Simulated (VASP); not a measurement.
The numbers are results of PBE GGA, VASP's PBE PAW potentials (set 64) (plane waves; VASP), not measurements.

The input files of a VASP run:

**INCAR**
```
ISYM  =  0
EDIFF  =  1E-6
PREC  =  Accurate
LMAXMIX  =  4
ISMEAR  =  0
SIGMA  =  0.05
ENCUT  =  400
LWAVE  =  F
NELM  =  100   # most electronic steps
SYSTEM  =  ZrSe2
LCHARG  =  F
LREAL  =  F   # projection in real space or not
GGA  =  PE
ALGO  =  Normal   # blocked Davidson
LASPH  =  T   # aspherical one-centre terms
ISIF  =  2
```

File POSCAR:
```
ZrSe2
6.140
  0.3070032573  -0.5317452769   0.0000000000
  0.3070032573   0.5317452769   0.0000000000
  0.0000000000   0.0000000000   1.0000000000
Zr Se
1 2
Cart
  0.0000000000   0.0000000000   0.0000000000
  0.3070032573   0.1772487801   0.2550000000
  0.3070032573  -0.1772487801   0.7450000000
```

KPOINTS:
```
kpoints
0
G
7 7 4
```

POTCAR, in this order: Zr_sv Se (PBE.64 set). Program: vasp_std.

Question: What does the run give for the energy per atom (σ→0), pressure?

Answer: 
```json
{
  "energy per atom (σ→0)": "-6517 meV/atom",
  "pressure": "2.56 GPa"
}
```

OSZICAR:
```
...
DAV:   8    -0.195481052574E+02    0.17622E-03   -0.89786E-02  4512   0.188E+00    0.530E-01
DAV:   9    -0.195493565174E+02   -0.12513E-02   -0.91652E-03  4128   0.737E-01    0.217E-01
DAV:  10    -0.195496108865E+02   -0.25437E-03   -0.87805E-04  5000   0.244E-01    0.741E-02
DAV:  11    -0.195495983339E+02    0.12553E-04   -0.39679E-05  3960   0.453E-02    0.241E-02
DAV:  12    -0.195496112144E+02   -0.12881E-04   -0.30104E-05  3928   0.365E-02    0.745E-03
DAV:  13    -0.195496123048E+02   -0.10904E-05   -0.13002E-06  3608   0.726E-03    0.266E-03
DAV:  14    -0.195496124410E+02   -0.13620E-06   -0.64251E-07  2440   0.524E-03
   1 F= -.19549612E+02 E0= -.19549612E+02  d E =-.356467E-07
```

The compound is ZrSe2 in the 1T layered structure. The cell was not relaxed at this level. The run is one of a series of settings (ISYM = 0 against the base run), some of them coarse on purpose.
